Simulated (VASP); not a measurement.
VASP runs on Zn (hcp) share one base input (PBE GGA, plane waves, VASP's PBE PAW potentials (set 64)) and change the settings named in each case.

File KPOINTS:
```
Automatic mesh
0
Gamma
14 14 7
0 0 0
```

**POSCAR**
```
Zn
1.0
  1.3553630000  -2.3352460000   0.0000000000
  1.3553630000   2.3352460000   0.0000000000
  0.0000000000   0.0000000000   4.8150170000
Zn
2
Cartesian
  1.3553630000   0.7784168902   1.2037542500
  1.4470207782  -0.7784168902   3.6112627500
```

### INCAR
```
ISMEAR  =  1
LASPH  =  .TRUE.   ! aspherical one-centre terms
ENCUT  =  400   ! plane-wave cut-off (eV)
NELM  =  100   ! most electronic steps
LREAL  =  .FALSE.   ! projection in real space or not
SYSTEM  =  Zn
PREC  =  Accurate
LCHARG  =  .FALSE.
LMAXMIX  =  4
EDIFF  =  1E-6   ! SCF stop (eV)
SIGMA  =  0.1
LWAVE  =  .FALSE.
ALGO  =  Normal   ! blocked Davidson
GGA  =  PE   ! PBE
ISIF  =  2   ! forces and stress, cell fixed
```

POTCAR, in this order: Zn (PBE.64 set). Program: vasp_std.

```
change            E(σ→0) (eV/atom)  pressure (GPa)  largest force (eV/Å)  plane waves
----------------  ----------------  --------------  --------------------  -----------
base run                   -1.1016           -1.35                 0.052          588
PREC = Low                 -1.1069           -0.99                 0.052          588
PREC = Normal              -1.1018           -1.33                 0.052          588
PREC = Single                  ___             ___                   ___          588
ADDGRID = .TRUE.           -1.1017           -1.36                 0.052          588
LASPH = .FALSE.            -1.1015           -1.34                 0.052          588
LREAL = Auto               -1.1020           -1.33                 0.052          588
```

Task: Fill in the missing entries.

Result: 
- PREC = Single, E(σ→0) (eV/atom): -1.1057
- PREC = Single, pressure (GPa): -1.08
- PREC = Single, largest force (eV/Å): 0.039

Left out are runs that ran out of time, are held back, or changed the cell or the kind of run, fixed moments of cells without a moment, rows past the twelfth, gaps on odd meshes, pressures of charged cells and columns that move by less than the noise.

The compound is Zn in the hcp structure. The cell was not relaxed at this level, it is distorted from the ideal structure.
